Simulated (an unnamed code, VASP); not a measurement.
**BN (hBN, 2 layers, AB stacking): VASP beside the unnamed code**

Wanted: the spread between two codes on one cell, functional and k mesh. Of the first pair: The structure shown is the start of the unnamed-code relaxation below; VASP solves that cell, so the two are compared at the walk's first step.

Method: plane waves, with VASP 6.6.1 beside it; PBE with D3(BJ), in the unnamed code.

## 1. Set-up

The cell holds 4 atoms: 2 N and 2 B. Cell: a = 2.512 Å, b = 2.512 Å, c = 19.300 Å, α = 90.0°, β = 90.0°, γ = 120.0°. Vacuum lies along c.

## 2. The unnamed code: relaxation, PBE with D3(BJ)

The unnamed code runs on its default PAW (the set named soft_2) files.

The two programs are compared at the cell with which this relaxation starts, whose forces are those of its first step.

The input, input.yaml:

```yaml
crystal:
  lattice:
    - [2.512, 0.0, 0.0]
    - [-1.256, 2.1754558143, 0.0]
    - [0.0, 0.0, 19.3]
  atoms:
    - { symbol: "N", position: [0.6666666667, 0.3333333333, 0.414507772] }
    - { symbol: B, position: [0.3333333333, 0.6666666667, 0.414507772] }
    - { symbol: "N", position: [0.0, 0.0, 0.585492228] }
    - { symbol: B, position: [0.6666666667, 0.3333333333, 0.585492228] }
kpoints:
  mp_grid: { grid: [12, 12, 1] }
hamiltonian:
  xc: pbe
  dispersion: d3bj
scf:
  occupations: { method: fermi_dirac, width: 0.05 }
  convergence: { dr2_threshold: 1.0e-08 }
efield:
  axis: 3
  dipole_correction: true
  ramp_position: 0.97
  ramp_width: 0.04
relax:
  f_tol: 0.01
  cell: { fix: [c, alpha, beta] }
output:
  write_potential: true
  write_density: true
  volumetric_format: npy
```

The run is started by

```sh
dft run input.yaml --threads 4 --pin off --max-ram 8192MiB --backend cpu --events-out ev --progress --plain --runs-dir out
```

Numbers of over 12 decimals in the logs are rounded to 6 here.

The program printed:

```text
Warning: relax.cell: scf.convergence.dr2_threshold = 1e-8 eV is looser than the 4e-10 eV advised for a relaxation that steers and ends on the stress (1e-10 eV for each atom of the cell: 4). What an SCF threshold leaves in a stress goes as its square root, and in the free energy as the threshold itself, and one threshold admits the most on a small cell: [figures from the program's tests cut] Set scf.convergence.dr2_threshold to 4e-10 eV or tighter. The threshold is an SCF's pass mark: one that does not reach it within its budget of iterations ends unconverged, or closes short of it on a stop that the run arms, and scf.convergence.dr2_threshold's page says what that costs each kind of run
Engine: dft, aarch64-unknown-linux-gnu
Pseudopotentials: kind: paw
Pseudopotential: N, paw, valence charge 5, recommended cutoff 420 eV (normal), N.paw
Pseudopotential: B, paw, valence charge 3, recommended cutoff 420 eV (normal), B.paw
Functional definition: PBE
  parameter kappa = 0.804
  parameter beta = 0.066725
  exchange = pbe_x(kappa = kappa, mu = beta*pi^2/3)
  correlation = pbe_c(beta = beta)
Crystal: 4 atoms, lattice volume = 105.470 Å³
Basis set: ecut = 420 eV, 2087 PW (Γ), exchange–correlation on 36×36×270 points (8 copies of the dense FFT grid, shifted against one another)
Bands: 12, of which v1, the nominal top of the filled ones, is band 8 counted from 1 (7 counted from 0)
Symmetry: 6 space group operations
Space group: P3m1 (ITA 156), of the structure as read, at distance tolerance 4.7e-5 Å
k-points: 19 of 144 (time reversal used)
Non-local potential: N, projectors of the file, l = 0: 2, l = 1: 2, l = 2: 1
Non-local potential: B, projectors of the file, l = 0: 2, l = 1: 2, l = 2: 1
PAW form: soft (Blöchl's): semilocal exchange-correlation on the pseudo side does not see the compensation charge
PAW one-centre angular grid: N, 110 points (default); XC on 64 Gauss nodes
PAW one-centre angular grid: B, 110 points (default); XC on 64 Gauss nodes
Initial density: superposition of atomic densities (neutral atoms: chi_scale 0, normalization atom), corrected by the library's trained network
Initial wavefunctions: pseudopotential atomic-orbital guess
Functional: x = pbe(κ = 0.804, μ = 0.219515), c = pbe(β = 0.066725)
SCF iter   1: F=—  HF=-1085.254509 eV  |F-HF|=—  |Δ(HF+E_count)|=         —  Δρ=1.73e-3  dr2=2.48e-3  ethr=1.77e-3  p=-0.002 e·Å  D=-2.73e-3 V/Å  ΔV_dip=0.05 eV  dr2_dipole=1.83e-5  V_vac-E_F(+/−)=3.37/3.32 eV  ⟨swp⟩=6.5  Hψ=1633  notcnv=0
efield: sawtooth ramp at fractional position 0.9700 (set: `efield.ramp_position`, or a place that a band, a saddle search or an elastic batch's reference lends), width 0.0400; the density the first Hamiltonian is built on has a dipole p = -0.002 e·Å; the dipole correction subtracts the counter field D = -2.73e-3 V/Å, which shifts the + side's vacuum level by +0.05 eV against the − side's; the planar-averaged density in the ramp window peaks in size at 9.4e-5 e/Å³
preconditioner: auto → none  [insulator: Δε(μ)=4.487 eV  Ē_g=14.728 eV  σ=0.050 eV  W_gap=1.00  n_scr=12 (ndim 8)  ℏωp=14.5 eV  f_vac=0.638  D(μ)=0.00/eV (n_scr^D=0)  ε∞_Penn≈2.0]
SCF iter   2: F=—  HF=-1085.256130 eV  |F-HF|=—  |Δ(HF+E_count)|=   1.62e-3  Δρ=8.46e-4  dr2=6.14e-4  ethr=1.55e-5  p=-0.004 e·Å  D=-6.69e-3 V/Å  ΔV_dip=0.13 eV  dr2_dipole=1.97e-6  V_vac-E_F(+/−)=3.59/3.46 eV  ⟨swp⟩=2.1  Hψ=573  notcnv=0
SCF iter   3: F=—  HF=-1085.256268 eV  |F-HF|=—  |Δ(HF+E_count)|=   1.38e-4  Δρ=4.86e-4  dr2=9.38e-5  ethr=3.84e-6  p=-0.003 e·Å  D=-5.65e-3 V/Å  ΔV_dip=0.11 eV  dr2_dipole=4.49e-7  V_vac-E_F(+/−)=3.58/3.47 eV  ⟨swp⟩=2.3  Hψ=330  notcnv=0
SCF iter   4: F=—  HF=-1085.256434 eV  |F-HF|=—  |Δ(HF+E_count)|=   1.66e-4  Δρ=1.43e-4  dr2=1.14e-5  ethr=5.86e-7  p=-0.004 e·Å  D=-6.35e-3 V/Å  ΔV_dip=0.12 eV  dr2_dipole=1.63e-7  V_vac-E_F(+/−)=3.63/3.50 eV  ⟨swp⟩=2.7  Hψ=407  notcnv=0
SCF iter   5: F=—  HF=-1085.256449 eV  |F-HF|=—  |Δ(HF+E_count)|=   1.48e-5  Δρ=2.70e-5  dr2=4.79e-7  ethr=7.12e-8  p=-0.004 e·Å  D=-6.13e-3 V/Å  ΔV_dip=0.12 eV  dr2_dipole=2.31e-9  V_vac-E_F(+/−)=3.64/3.52 eV  ⟨swp⟩=2.4  Hψ=368  notcnv=0
SCF iter   6: F=—  HF=-1085.256449 eV  |F-HF|=—  |Δ(HF+E_count)|=   1.04e-7  Δρ=8.87e-6  dr2=4.73e-8  ethr=3.00e-9  p=-0.004 e·Å  D=-6.19e-3 V/Å  ΔV_dip=0.12 eV  dr2_dipole=5.20e-9  V_vac-E_F(+/−)=3.64/3.52 eV  ⟨swp⟩=2.3  Hψ=375  notcnv=0
SCF iter   7: F=—  HF=-1085.256449 eV  |F-HF|=—  |Δ(HF+E_count)|=   4.02e-7  Δρ=2.83e-6  dr2=1.97e-8  ethr=6.25e-11  p=-0.004 e·Å  D=-6.11e-3 V/Å  ΔV_dip=0.12 eV  dr2_dipole=4.78e-9  V_vac-E_F(+/−)=3.64/3.52 eV  ⟨swp⟩=9.4  Hψ=1432  notcnv=0
[...]
SCF iter   5: F=—  HF=-1085.257898 eV  |F-HF|=—  |Δ(HF+E_count)|=   1.45e-5  Δρ=4.11e-5  dr2=5.23e-6  ethr=1.99e-7  p=-0.003 e·Å  D=-5.10e-3 V/Å  ΔV_dip=0.10 eV  dr2_dipole=1.56e-6  V_vac-E_F(+/−)=3.62/3.52 eV  ⟨swp⟩=2.3  Hψ=329  notcnv=0
SCF iter   6: F=—  HF=-1085.257895 eV  |F-HF|=—  |Δ(HF+E_count)|=   2.67e-6  Δρ=1.16e-5  dr2=1.19e-7  ethr=3.27e-8  p=-0.003 e·Å  D=-5.85e-3 V/Å  ΔV_dip=0.11 eV  dr2_dipole=1.76e-9  V_vac-E_F(+/−)=3.62/3.51 eV  ⟨swp⟩=2.1  Hψ=321  notcnv=0
SCF iter   7: F=—  HF=-1085.257895 eV  |F-HF|=—  |Δ(HF+E_count)|=   4.40e-8  Δρ=4.17e-6  dr2=1.35e-8  ethr=6.25e-11  p=-0.003 e·Å  D=-5.82e-3 V/Å  ΔV_dip=0.11 eV  dr2_dipole=3.29e-11  V_vac-E_F(+/−)=3.62/3.51 eV  ⟨swp⟩=8.9  Hψ=1422  notcnv=0
SCF iter   8: F=-1085.257895 eV  HF=-1085.257895 eV  |F-HF|=2.78e-9  |Δ(HF+E_count)|=   1.29e-9  Δρ=1.98e-6  dr2=3.53e-9  ethr=6.25e-11  p=-0.003 e·Å  D=-5.83e-3 V/Å  ΔV_dip=0.11 eV  dr2_dipole=9.41e-11  V_vac-E_F(+/−)=3.62/3.51 eV  ⟨swp⟩=8.1  Hψ=1319  notcnv=0
SCF 3 converged in 8 iterations: F = -1085.257895 eV  dr2 = 3.53e-9
  greatest PAW one-centre occupation: 0.797 electrons in one spin orbital (limit 2), on the N atom at site 0 (counted from 0), in its partial waves of l = 0
relax step   3: F+E_penalty+E_count = -1085.25789517 eV  Δ(F+E_penalty+E_count) = -1.049e-3 eV  max|allowed force component| = 8.265e-3 eV/Å  Δτ_max = 0.0382 Å  P = +0.010 GPa  Ω = 105.098 Å³  energy of the carried Pulay correction = +4.805e-4 eV  fix = [c, alpha, beta]  reactions: c -0.030 GPa  (8 SCF iters, accepted)
Initial wavefunctions: pseudopotential atomic-orbital guess (no wavefunctions were taken with the density)
iter 1 solved again at ethr=1.70e-7 eV; its pass at ethr=3.10e-3 eV (dr2=2.72e-5 eV) is discarded
SCF iter   1: F=—  HF=-1085.257436 eV  |F-HF|=—  |Δ(HF+E_count)|=         —  Δρ=1.35e-5  dr2=2.33e-8  ethr=1.70e-7  p=-0.003 e·Å  D=-5.83e-3 V/Å  ΔV_dip=0.11 eV  dr2_dipole=5.35e-11  V_vac-E_F(+/−)=3.62/3.51 eV  ⟨swp⟩=3.2  Hψ=2390  notcnv=0
efield: sawtooth ramp at fractional position 0.9700 (set: `efield.ramp_position`, or a place that a band, a saddle search or an elastic batch's reference lends), width 0.0400; the density the first Hamiltonian is built on has a dipole p = -0.003 e·Å; the dipole correction subtracts the counter field D = -5.83e-3 V/Å, which shifts the + side's vacuum level by +0.11 eV against the − side's; the planar-averaged density in the ramp window peaks in size at 4.1e-7 e/Å³
preconditioner: auto → none  [insulator: Δε(μ)=4.495 eV  Ē_g=14.818 eV  σ=0.050 eV  W_gap=1.00  n_scr=12 (ndim 8)  ℏωp=14.5 eV  f_vac=0.635  D(μ)=0.00/eV (n_scr^D=0)  ε∞_Penn≈2.0]
SCF iter   2: F=—  HF=-1085.257433 eV  |F-HF|=—  |Δ(HF+E_count)|=   2.43e-6  Δρ=6.70e-6  dr2=5.39e-9  ethr=6.25e-11  p=-0.003 e·Å  D=-5.82e-3 V/Å  ΔV_dip=0.11 eV  dr2_dipole=8.12e-12  V_vac-E_F(+/−)=3.62/3.51 eV  ⟨swp⟩=8.8  Hψ=1824  notcnv=0
SCF iter   3: F=-1085.257433 eV  HF=-1085.257433 eV  |F-HF|=2.38e-9  |Δ(HF+E_count)|=   2.14e-8  Δρ=1.44e-6  dr2=2.86e-9  ethr=3.37e-11  p=-0.003 e·Å  D=-5.83e-3 V/Å  ΔV_dip=0.11 eV  dr2_dipole=1.69e-10  V_vac-E_F(+/−)=3.62/3.51 eV  ⟨swp⟩=6.0  Hψ=1365  notcnv=0
SCF 4 converged in 3 iterations: F = -1085.257433 eV  dr2 = 2.86e-9
relax step   4: F+E_penalty+E_count = -1085.25743325 eV  Δ(F+E_penalty+E_count) = +4.619e-4 eV  max|allowed force component| = 8.233e-3 eV/Å  Δτ_max = 0.0000 Å  P = +0.004 GPa  Ω = 105.098 Å³  fix = [c, alpha, beta]  reactions: c -0.004 GPa  stress off target by 7.56e-3 GPa on what of the cell is left free  SCF on the basis re-selected at this cell (its energy is not comparable with the rows above)  (3 SCF iters)
basis re-selected at this cell: Δ(F+E_penalty+E_count) = +4.619e-4 eV, ΔP = -0.006 GPa vs the last step (what re-selecting the basis moved, of the pressure what is left beyond the Pulay correction that the steps carried, after the strain that the cell walked since its last selection, with what the two solves' SCF thresholds leave and, on support functions, any second-order correction that the steps lacked; it is no m [...]
WARN: The output density's exchange-correlation potential varies sharply where the density is thin. Do not read a vacuum level from v_tot or v_xc, or from such a field of the output density. On a cell that repeats whose density bears no net charge and no dipole along the vacuum's axis use v_es (v_loc + v_h of the components); under efield.dipole_correction with no amplitude use v_es + v_field, which holds any externa [...]
SCF converged after 3 iterations
Free energy (F): -1085.257433 eV
Harris-Foulkes:  -1085.257433 eV  (|F-HF|=2.38e-9)
Internal energy: -1085.257433 eV  (E = F + TS)
E sigma→0 (E₀):  -1085.257433 eV
Fermi energy:    0.072967 eV
Dipole field:    D = -0.005808 V/Å  (p = -0.003373 e·Å, saw-weighted, corrected)
Work function:   Φ+ = 3.6237 eV   Φ− = 3.5116 eV
Levels:          The Fermi level and band energies are counted from a zero that moves with the ramp; work functions are not
--- Per-component energies (eV) ---
  E_band       = -149.182103
  E_kinetic    = 366.227711
  E_local      = -7203.729775  (includes V_loc(G=0)·N_el)
  E_nonlocal   = 115.543776
  E_hartree    = 3423.450474
  E_xc         = -184.218184
  E_vxc        = -228.519413  (∫ρ·V_xc dr)
  E_paw        = -413.582106  (= ΣΔE_a)
  E_vpaw       = -45.624374  (= ΣTr[D̂ρ^β])
  E_aug_tail   = 0.000198  (compensation charges beyond the density's cutoff)
  E_efield     = 0.000010  (sawtooth field / dipole correction)
  E_vefield    = 0.017959  (∫n·V_field dr)
  E_ewald      = 2811.473313
  E_disp       = -0.422850  (pairwise vdW)
  E_smearing   = -0.000000  (= −TS)
  E_closure    = -0.000000  (closes the sum)
  Σ components = -1085.257433   (vs F -1085.257433, Δ=0.00e0)
--- Forces (eV/Å), atoms counted from 1 ---
  atom   1  N      0.00000000     0.00000000     0.00509695
  atom   2  B      0.00000000    -0.00000000    -0.00395415
  atom   3  N      0.00000000     0.00000000    -0.00824959
  atom   4  B     -0.00000000    -0.00000000     0.00704000
  max |Σ_I F_I| component: 6.68e-5 eV/Å
--- Stress (GPa, compression-positive) ---
        0.007559      -0.000000       0.000000
        0.000000       0.007559       0.000000
        0.000000       0.000000      -0.004173
  P = ⅓ Tr σ = 0.0036 GPa (0.036 kbar)
--- Band table (eV; the first three rows and the last of 19) ---
  k-point 0: bands = [... 4 lower, -3.5926, -3.5926, -3.4852, -3.4852, 2.5913, 3.1167, 3.8697, 5.1531]
  k-point 1: bands = [... 4 lower, -4.1505, -4.0431, -3.8500, -3.7422, 2.8232, 3.3315, 4.0939, 5.3680]
  k-point 2: bands = [... 4 lower, -5.5555, -5.4463, -4.4775, -4.3691, 3.4828, 3.9575, 4.7520, 5.9433]
  k-point 18: bands = [... 4 lower, -9.4058, -9.3063, -2.2779, -2.1560, 2.3850, 2.5489, 9.9558, 10.1459]
--- Relaxed structure (3 steps of the walk, 3 accepted, 1 SCFs on fresh bases) ---
  F+E_penalty+E_count = -1085.25743325 eV   max|allowed force component| = 8.233e-3 eV/Å   (the final SCF, on the basis selected at the relaxed cell)
  cell:  # Å, volume = 105.0976 Å³
    - [2.507566, 0, 0]
    - [-1.253783, 2.171616, 0]
    - [0, 0, 19.3]
  atoms:
    - { symbol: N, position: [0.666667, 0.333333, 0.413298] }
    - { symbol: B, position: [0.333333, 0.666667, 0.413361] }
    - { symbol: N, position: [1.8561290290961874e-17, -9.251858538489117e-17, 0.586725] }
    - { symbol: B, position: [0.666667, 0.333333, 0.586616] }
```

Wall time 3.4 s (4 threads of Arm Neoverse V2, shared host); peak memory 0.38 GiB.

The column dr2 measures how far the density is from self-consistency, as an energy; F and HF (Harris–Foulkes) agree once it is small.

[end of part 1 of 2]

[Lines on the potential files, build, host, timing and source positions are cut from VASP's logs without a mark.]

[Logs are printed without paths, hosts, clocks, repeated set-up lines and the standing remarks that a program may print on its own settings, such as how far it seeks lower states.]

[Hosts, paths, dates, database ids (printed as entryN), source tags and the programs' standing remarks are cut or masked in the printed files.]

[VASP runs that did not converge can be left out without a line of their own.]
